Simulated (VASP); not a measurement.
Computed with LDA (Ceperley-Alder, Perdew-Zunger), VASP's LDA PAW potentials (set 64) (plane waves; VASP).

VASP input:

**INCAR**
```
NSW = 60   # most ionic steps
LASPH = T
EDIFF = 1E-6
NELM = 100   # most electronic steps
SIGMA = 0.1   # width (eV)
IBRION = 2   # conjugate gradients
LMAXMIX = 4
PREC = Accurate
ISMEAR = 1   # Methfessel-Paxton
SYSTEM = NbN
EDIFFG = -0.01   # ionic stop
ALGO = Normal   # blocked Davidson
ENCUT = 520   # plane-wave cut-off (eV)
LCHARG = F
LWAVE = F
LREAL = F
ISIF = 3
```

KPOINTS:
```
Automatic
0
G
13 13 13
0 0 0
```

### POSCAR
```
NbN
1
    0.0000000000     2.1950000000     2.1950000000
    2.1950000000     0.0000000000     2.1950000000
    2.1950000000     2.1950000000     0.0000000000
Nb N
1 1
Direct
  0.0000000000   0.0000000000   0.0000000000
  0.5000000000   0.5000000000   0.5000000000
```

POTCAR, in this order: Nb_sv N (LDA.64 set). Program: vasp_std.

The resulting files:

File OSZICAR:
```
       N       E                     dE             d eps       ncg     rms          rms(c)
DAV:   1     0.175646000103E+03    0.17565E+03   -0.10353E+04  2184   0.147E+03
DAV:   2    -0.154127670614E+02   -0.19106E+03   -0.18407E+03  2593   0.531E+02
DAV:   3    -0.256294103470E+02   -0.10217E+02   -0.97432E+01  3155   0.103E+02
DAV:   4    -0.262478429847E+02   -0.61843E+00   -0.61657E+00  3296   0.230E+01
DAV:   5    -0.262651640039E+02   -0.17321E-01   -0.17312E-01  3285   0.339E+00    0.127E+01
DAV:   6    -0.230498981207E+02    0.32153E+01   -0.15899E+01  3572   0.394E+01    0.470E+00
DAV:   7    -0.228665098898E+02    0.18339E+00   -0.86811E-01  3456   0.101E+01    0.279E+00
DAV:   8    -0.228400099332E+02    0.26500E-01   -0.16688E-01  3117   0.442E+00    0.749E-01
DAV:   9    -0.228373512089E+02    0.26587E-02   -0.26045E-02  3234   0.176E+00    0.445E-01
DAV:  10    -0.228370669783E+02    0.28423E-03   -0.15814E-03  2962   0.466E-01    0.124E-01
DAV:  11    -0.228370150005E+02    0.51978E-04   -0.39130E-04  3499   0.212E-01    0.344E-02
DAV:  12    -0.228370137434E+02    0.12572E-05   -0.19941E-05  2765   0.451E-02    0.819E-03
DAV:  13    -0.228370137771E+02   -0.33771E-07   -0.13154E-06  2290   0.149E-02
   1 F= -.22837014E+02 E0= -.22837201E+02  d E =-.228370E+02
       N       E                     dE             d eps       ncg     rms          rms(c)
DAV:   1    -0.235578925992E+02   -0.72088E+00   -0.27973E+01  2244   0.858E+01    0.801E+00
DAV:   2    -0.228875330261E+02    0.67036E+00   -0.16882E+00  2926   0.205E+01    0.264E+00
DAV:   3    -0.227555351754E+02    0.13200E+00   -0.86404E-01  3727   0.104E+01    0.146E+00
DAV:   4    -0.227696427970E+02   -0.14108E-01   -0.25659E-02  2985   0.196E+00    0.687E-01
DAV:   5    -0.227815030206E+02   -0.11860E-01   -0.36978E-02  3936   0.154E+00    0.299E-01
DAV:   6    -0.227821919191E+02   -0.68890E-03   -0.14105E-03  3208   0.359E-01    0.149E-01
DAV:   7    -0.227819164999E+02    0.27542E-03   -0.33816E-04  3339   0.198E-01    0.465E-02
DAV:   8    -0.227819025525E+02    0.13947E-04   -0.91877E-05  4067   0.993E-02    0.127E-02
DAV:   9    -0.227819026549E+02   -0.10243E-06   -0.23429E-06  2011   0.204E-02
   2 F= -.22781903E+02 E0= -.22782029E+02  d E =0.551111E-01
       N       E                     dE             d eps       ncg     rms          rms(c)
DAV:   1    -0.231942258319E+02   -0.41232E+00   -0.13216E+01  2289   0.595E+01    0.477E+00
DAV:   2    -0.229108836341E+02    0.28334E+00   -0.97749E-01  2975   0.151E+01    0.190E+00
DAV:   3    -0.228388508515E+02    0.72033E-01   -0.35349E-01  3922   0.685E+00    0.723E-01
DAV:   4    -0.228438192499E+02   -0.49684E-02   -0.11670E-02  3003   0.925E-01    0.446E-01
DAV:   5    -0.228470577317E+02   -0.32385E-02   -0.39367E-03  4213   0.409E-01    0.265E-01
DAV:   6    -0.228495698755E+02   -0.25121E-02   -0.44355E-03  4201   0.605E-01    0.797E-02
DAV:   7    -0.228496171119E+02   -0.47236E-04   -0.13918E-04  2880   0.127E-01    0.130E-02
DAV:   8    -0.228496197491E+02   -0.26372E-05   -0.20640E-05  3975   0.419E-02    0.130E-02
DAV:   9    -0.228496182309E+02    0.15182E-05   -0.26514E-06  2177   0.199E-02    0.120E-03
DAV:  10    -0.228496182414E+02   -0.10416E-07   -0.33755E-07  1407   0.713E-03
   3 F= -.22849618E+02 E0= -.22849788E+02  d E =-.126045E-01
       N       E                     dE             d eps       ncg     rms          rms(c)
DAV:   1    -0.228496500107E+02   -0.31780E-04   -0.10065E-03  2224   0.518E-01    0.437E-02
DAV:   2    -0.228496274410E+02    0.22570E-04   -0.67772E-05  3093   0.130E-01    0.160E-02
DAV:   3    -0.228496222320E+02    0.52090E-05   -0.28880E-05  3972   0.615E-02    0.748E-03
DAV:   4    -0.228496226349E+02   -0.40295E-06   -0.59408E-07  1412   0.976E-03
   4 F= -.22849623E+02 E0= -.22849792E+02  d E =-.126089E-01
```

File OUTCAR:
```
------------------------ aborting loop because EDIFF is reached ----------------------------------------
  FORCE on cell =-STRESS in cart. coord.  units (eV):
  Direction    XX          YY          ZZ          XY          YZ          ZX
  --------------------------------------------------------------------------------------
  Total       -0.0062497     -0.0062497     -0.0062497      0.0000000     -0.0000000      0.0000000
  in kB       -0.4848159     -0.4848159     -0.4848159      0.0000000     -0.0000000      0.0000000
  external PRESSURE =      -0.4848159 kB  Pullay stress =       0.0000000 kB
  volume of cell :       20.65
      direct lattice vectors                 reciprocal lattice vectors
     0.000000000  2.177643842  2.177643842    -0.229605958  0.229605958  0.229605958
     2.177643842  0.000000000  2.177643842     0.229605958 -0.229605958  0.229605958
     2.177643842  2.177643842 -0.000000000     0.229605958  0.229605958 -0.229605958
  FREE ENERGIE OF THE ION-ELECTRON SYSTEM (eV)
  ---------------------------------------------------
  free  energy   TOTEN  =       -22.8496226349 eV

  energy  without entropy=      -22.8501306188  energy(sigma->0) =      -22.84979196

 reached required accuracy - stopping structural energy minimisation
```
(Selected blocks of OUTCAR.)

**CONTCAR**
```
NbN
   1.00000000000000
     0.0000000000000000    2.1776438423482878    2.1776438423482878
     2.1776438423482878    0.0000000000000000    2.1776438423482878
     2.1776438423482878    2.1776438423482878   -0.0000000000000000
  Nb              N
     1     1
Direct
     1.0000000000000000    0.0000000000000000    0.0000000000000000
     0.5000000000000000    0.5000000000000000    0.5000000000000000
```

Energy and stress use the plane-wave basis of the starting cell.

The compound is NbN in the rock salt structure, the cubic δ form, which competes with hexagonal ones. This run relaxes it. Symmetry was kept, so distortions that lower it aren't found. VASP warned that the highest band is occupied, so more bands are needed.
